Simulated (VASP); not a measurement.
A convergence study with VASP on MoSi2 (space group no. 139 when undisturbed): a few settings are varied, all else stays as given below, so the limit is that of these other settings. One atom is moved off its site, so that forces are finite.

```
MoSi2
1.0
   -1.59698     1.59698     3.90537
    1.59698    -1.59698     3.90537
    1.59698     1.59698    -3.90537
Si Mo
2 1
Direct
  0.67140   0.67140   0.00000
  0.33500   0.33500   0.00000
  0.00000   0.00000   0.00000
```

Level of theory: PBE GGA, VASP's PBE PAW potentials (set 64) (plane waves; VASP 6.6.1). The last row used: 300 eV cut-off, 14×14×14 Γ-centred mesh, tetrahedra with Blöchl corrections, potentials Si Mo_sv.

```tsv
setting	E (eV/atom)	largest force (eV/Å)	irreducible k-points
6×6×6 mesh	-7.7376	0.673	30
7×7×7 mesh	-7.7380	0.665	40
9×9×9 mesh	-7.7376	?	75
11×11×11 mesh	-7.7376	0.647	126
14×14×14 mesh	?	?	244
```

### Question
Fill in the missing entries.

### Answer

- 9×9×9 mesh, largest force (eV/Å): 0.660
- 14×14×14 mesh, E (eV/atom): -7.7377
- 14×14×14 mesh, largest force (eV/Å): 0.637

Left out are rungs that failed or repeat a setting and relaxations that didn't move; long series are thinned to 24 rows.

The structure is a typed MoSi2 crystal (space group no. 139). The cell was not relaxed at this level, it is distorted from the ideal structure.
